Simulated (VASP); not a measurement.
Input for VASP

**POSCAR**
```
GaN
1
    0.0000000000     2.2750713720     2.2750713720
    2.2750713720     0.0000000000     2.2750713720
    2.2750713720     2.2750713720     0.0000000000
Ga N
1 1
Direct
  0.0219773325  -0.0219773325   0.0219773325
  0.2500000000   0.2500000000   0.2500000000
```

**INCAR**
```
! general
SYSTEM =GaN
PREC   =Accurate
ENCUT  =600
LREAL  =.False.   ! projection in real space or not
LASPH  =.True.

! electronic loop
EDIFF  =1E-7   ! SCF stop (eV)
NELM   =100
ALGO   =Normal   ! blocked Davidson
LMAXMIX=4   ! l cut-off of mixed one-centre charges

! smearing
ISMEAR =0   ! Gaussian
SIGMA  =0.05

! functional
GGA    =PE

! ions
ISIF   =2

! output
LWAVE  =.False.
LCHARG =.False.
```

File KPOINTS:
```
Automatic mesh
0
Gamma
10 10 10
0 0 0
```

POTCAR, in this order: Ga_d N (PBE.64 set). Program: vasp_std.

Task: Write an equivalent input for the unnamed code.

Result: One equivalent input (not run):
Unnamed-code input:
```yaml
crystal:
  lattice:
    - [0.0000000, 2.2750714, 2.2750714]
    - [2.2750714, 0.0000000, 2.2750714]
    - [2.2750714, 2.2750714, 0.0000000]
  atoms:
    - { symbol: Ga, position: [0.0219773, -0.0219773, 0.0219773] }
    - { symbol: N, position: [0.2500000, 0.2500000, 0.2500000] }
kpoints:
  mp_grid: { grid: [10, 10, 10] }
hamiltonian:
  xc: pbe
  pseudopotentials: { kind: paw }
scf:
  occupations: { method: gaussian, width: 0.05 }
  max_iter: 100
output: { forces: true, stress: true, eigenvalues: true }
```
The two are equivalent in intent, not identical: each code has its own PAW files, so the cut-off isn't converted (ENCUT is set for VASP's; basis.ecutwfc is left out, and the unnamed code then takes the one that its files recommend); the unnamed code stops its SCF on the density residual and VASP on the energy change (EDIFF).

The compound is GaN in the zinc blende structure, a metastable form; wurtzite is the usual one. This cell was strained or had an atom moved on purpose.
